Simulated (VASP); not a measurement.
# ZnC2 (I4/mmm) in VASP: notebook, part 2 of 2

VASP 6.6.1. Earlier steps stand in the parts before.

### Step 4. Relaxation of cell and atoms, PBE

The input, INCAR:

```
SYSTEM = ZnC2
ALGO = Normal
EDIFF = 1E-6
EDIFFG = -0.05
ENCUT = 600
GGA = PE
IBRION = 2
ISIF = 3
ISMEAR = 0
LASPH = .TRUE.
LCHARG = .FALSE.
LREAL = .FALSE.
LWAVE = .FALSE.
NELM = 60
NSW = 100
PREC = Accurate
SIGMA = 0.1
```

The input, KPOINTS:

```
k-points
0
G
  8 8 8
  0 0 0
```

The input, POSCAR:

```
ZnC2
1.0
   -1.6795373205      1.6795373205      2.7803697618
    1.6795373205     -1.6795373205      2.7803697618
    1.6795373205      1.6795373205     -2.7803697618
Zn C
1 2
Direct
    0.0000000000      0.0000000000      0.0000000000
    0.5978927200      0.5978927200      0.0000000000
    0.4021072800      0.4021072800      0.0000000000
```

Potentials or basis: VASP PAW PBE potentials, release 64 (Zn, C).

Launch:

```console
cat potpaw_PBE.64/Zn/POTCAR potpaw_PBE.64/C/POTCAR > POTCAR
mpirun -np 1 vasp_std > vasp.out
```

OUTCAR:

```text
SYSTEM = ZnC2
   EDIFF = 1E-6
   EDIFFG = -0.05
   ENCUT = 600
   GGA = PE
   IBRION = 2
   ISIF = 3
   ISMEAR = 0
   LASPH = .TRUE.
   LREAL = .FALSE.
   NELM = 60
   NSW = 100
   PREC = Accurate

 ion  position               nearest neighbor table
   1  0.000  0.000  0.000-   2 2.24   3 2.24   2 2.44   2 2.44   3 2.44   3 2.44   2 2.44   2 2.44
                             3 2.44   3 2.44
   2  0.598  0.598  0.000-   3 1.09   1 2.24   1 2.44   1 2.44   1 2.44   1 2.44
   3  0.402  0.402  0.000-   2 1.09   1 2.24   1 2.44   1 2.44   1 2.44   1 2.44

  LATTYP: Found a body centered tetragonal cell.
 ALAT       =     3.3590746410
 C/A-ratio  =     1.6554379161

  Lattice vectors:

 A1 = (  -1.6795373205,   1.6795373205,   2.7803697618)
 A2 = (   1.6795373205,  -1.6795373205,   2.7803697618)
 A3 = (   1.6795373205,   1.6795373205,  -2.7803697618)

Analysis of symmetry for initial positions (statically):
=====================================================================
 Subroutine PRICEL returns:
 Original cell was already a primitive cell.

 Routine SETGRP: Setting up the symmetry group for a
 body centered tetragonal supercell.

 Subroutine GETGRP returns: Found 16 space group operations
 (whereof 16 operations were pure point group operations)
 out of a pool of 16 trial point group operations.
[... 169 lines left out ...]

------------------------ aborting loop because EDIFF is reached ----------------------------------------

  FORCE on cell =-STRESS in cart. coord.  units (eV):
  Direction    XX          YY          ZZ          XY          YZ          ZX
  --------------------------------------------------------------------------------------
  -------------------------------------------------------------------------------------
  Total        3.0009970      3.0009970     20.8313251      0.0000000     -0.0000000      0.0000000
  in kB      153.2619276    153.2619276   1063.8627794      0.0000000     -0.0000000      0.0000000
  external PRESSURE =     456.7955449 kB  Pullay stress =       0.0000000 kB
[... 917 lines left out ...]
      3      -5.1458      2.00000
      4      -5.1154      2.00000
      5      -4.8192      2.00000
      6      -4.7944      2.00000
      7      -3.6374      2.00000
      8      -1.9304      2.00000
      9      -1.0592      2.00000
     10      -0.8148      2.00000
     11       4.9700      0.00000
     12       5.1321      0.00000
     13       7.1488      0.00000
     14      10.0330      0.00000

 [... further k-points ...]

[... ionic steps 4 to 48 ...]

--------------------------------------- Ionic step       49  -------------------------------------------

 number of electron      19.9999986 magnetization

------------------------ aborting loop because EDIFF is reached ----------------------------------------
[... 69 lines left out ...]
--------------------------------------- Ionic step       51  -------------------------------------------

 number of electron      19.9999986 magnetization

 Free energy of the ion-electron system (eV)
  ---------------------------------------------------
  ext. energy  EPLUGINS =         0.00000000
  ---------------------------------------------------
  free energy    TOTEN  =       -16.82221438 eV

  energy without entropy =      -16.82221438  energy(sigma->0) =      -16.82221438

 E-fermi :   0.1492     XC(G=0):  -9.4834

 val. band max:       -0.3389846065   @ k =  -0.1250   0.2500   0.1250
 cond. band min:       3.3402559798   @ k =   0.5000   0.0000   0.0000
 fundamental gap:      3.6792405863
 Fermi energy:         0.1492447062
[... 438 lines left out ...]
  FREE ENERGIE OF THE ION-ELECTRON SYSTEM (eV)
  ---------------------------------------------------
  free  energy   TOTEN  =       -16.8222143775 eV

  energy  without entropy=      -16.8222143775  energy(sigma->0) =      -16.82221438

 reached required accuracy - stopping structural energy minimisation
```

OSZICAR:

```text
N       E                     dE             d eps       ncg     rms          rms(c)
DAV:   1     0.113675533191E+03    0.11368E+03   -0.11784E+04  1652   0.206E+03
DAV:   2    -0.107738317763E+02   -0.12445E+03   -0.11895E+03  1916   0.342E+02
DAV:   3    -0.194846035767E+02   -0.87108E+01   -0.86663E+01  1982   0.940E+01
DAV:   4    -0.196044991809E+02   -0.11990E+00   -0.11983E+00  1862   0.117E+01
[... 447 lines left out ...]
DAV:   1    -0.168224310566E+02   -0.39167E-03   -0.90494E-03  2000   0.139E+00    0.112E-01
DAV:   2    -0.168222622222E+02    0.16883E-03   -0.97523E-04  2000   0.787E-01    0.549E-02
DAV:   3    -0.168222266490E+02    0.35573E-04   -0.52499E-05  2012   0.110E-01    0.256E-02
DAV:   4    -0.168222150072E+02    0.11642E-04   -0.12069E-05  1898   0.569E-02    0.491E-03
DAV:   5    -0.168222143775E+02    0.62964E-06   -0.22727E-06  1074   0.194E-02
  51 F= -.16822214E+02 E0= -.16822214E+02  d E =-.175004E-03
```

CONTCAR:

```text
ZnC2
   1.00000000000000
    -2.0838702741847825    2.0838702741847825    2.5244916265211561
     2.0838702741847825   -2.0838702741847825    2.5244916265211561
     2.0838702741847825    2.0838702741847825   -2.5244916265211561
  Zn              C
     1     2
Direct
     0.0000000000000000    0.0000000000000000    1.0000000000000000
     0.6230270697422396    0.6230270697422396    0.0000000000000000
     0.3769729302577601    0.3769729302577601    0.0000000000000000

  0.00000000E+00  0.00000000E+00  0.00000000E+00
  0.00000000E+00  0.00000000E+00  0.00000000E+00
  0.00000000E+00  0.00000000E+00  0.00000000E+00
```

Run time: 7.2 min. Hardware: 1 thread of Intel Xeon 6975P-C (Granite Rapids), shared host; peak memory 0.19 GiB.

Results:

```
Free energy                            : -16.8222 eV
Relaxed volume                         : 14.62 Å³/atom
Relaxed cell                           : a = 3.880 Å, b = 3.880 Å, c = 3.880 Å, α = 115.04°, β = 115.04°, γ = 98.83°
Space group after relaxing (to 0.05 Å) : I4/mmm (No. 139)
Energy gained by relaxing              : 871.7 meV/atom
Ionic steps                            : 51
Pressure after relaxing                : 0.0 GPa
Largest force after relaxing           : 0.020 eV/Å
Band gap on the k mesh                 : 3.68 eV, indirect (least direct gap 4.01 eV)
```

Forces in eV/Å, atoms in the order of the input:
```
Zn   0.000  0.000  0.000
C    0.000  0.000 -0.020
C    0.000  0.000  0.020
```

Stress tensor (GPa, compression positive):
```
-0.06  0.00  0.00
 0.00 -0.06  0.00
 0.00  0.00  0.08
```

The path:
```tsv
step	energy change (eV)	largest force (eV/Å)	pressure (GPa)	volume (Å³)
1	0.0000	23.2802	45.68	31.37
3	5.1580	5.9237	8.90	41.50
5	3.8236	1.9704	-5.27	37.56
7	1.4735	7.1477	-13.55	32.88
9	-0.3305	8.5566	-9.59	31.75
11	-0.7879	8.0258	-6.89	31.47
13	-0.8964	7.8256	-6.04	31.40
15	-0.9231	7.7690	-5.84	31.38
17	-0.9297	7.7548	-5.72	31.37
19	-0.9314	7.7509	-5.74	31.37
21	-0.4806	8.6722	-6.67	31.32
23	-1.0694	15.7289	43.42	30.55
25	-1.9191	1.6526	17.82	30.79
27	-1.9285	0.4589	15.46	30.82
29	-2.3832	2.2731	-0.05	38.23
31	-2.4555	1.1132	-4.63	39.10
33	-2.5667	1.3907	1.59	39.70
35	-2.5798	0.0976	3.47	39.80
37	-2.5912	0.2188	-0.73	41.49
39	-2.5988	0.0519	-0.16	41.46
41	-2.6103	0.4406	-0.18	42.55
43	-2.6134	0.1568	0.84	42.89
45	-2.6145	0.1041	0.64	43.29
47	-2.6148	0.0674	0.70	43.58
49	-2.6150	0.1274	0.09	43.81
51	-2.6152	0.0196	-0.01	43.85
```

Final structure:
```
CELL_PARAMETERS angstrom
-2.08387 2.08387 2.52449
2.08387 -2.08387 2.52449
2.08387 2.08387 -2.52449
ATOMIC_POSITIONS crystal
Zn 0.00000 0.00000 0.00000
C 0.62303 0.62303 0.00000
C 0.37697 0.37697 0.00000
```

Caveat: the standard files for N, O and F lose accuracy on very short bonds; the volume moved by over 15 % at a fixed basis, so the end points are rough; the relaxation stopped at a loose force limit of 0.05 eV/Å, so its end isn't a converged minimum. A k mesh can miss the band edges.

### Step 5. Overview

| task | cell | cutoff (eV) | gap on the mesh (eV) | pressure (GPa) | largest force (eV/Å) |
| --- | --- | --- | --- | --- | --- |
| single point | I4/mmm, 10.46 Å³/atom | 520 | 0.82 | 45.9 | 23.31 |
| single point | I4/mmm, 15.01 Å³/atom | 520 | 3.70 | 0.6 | 0.01 |
| relaxation of cell and atoms | relaxed | 600 | 3.68 | 0.0 | 0.02 |

Alike in all rows: level PBE; potentials or basis VASP PAW PBE potentials, release 64 (Zn, C); no spin polarisation; k mesh 8 × 8 × 8; smearing gaussian 0.1 eV.

Caveats: the standard files for N, O and F lose accuracy on very short bonds; the pressure on the cell as given is tens of GPa (some runs); forces of over 1 eV/Å show positions far from the minimum, so gaps and moduli don't describe the material at rest (some runs); the volume moved by over 15 % at a fixed basis, so the end points are rough (some runs); the relaxation stopped at a loose force limit of 0.05 eV/Å, so its end isn't a converged minimum (some runs).

Absolute energies hang on the potentials; compare differences alone.
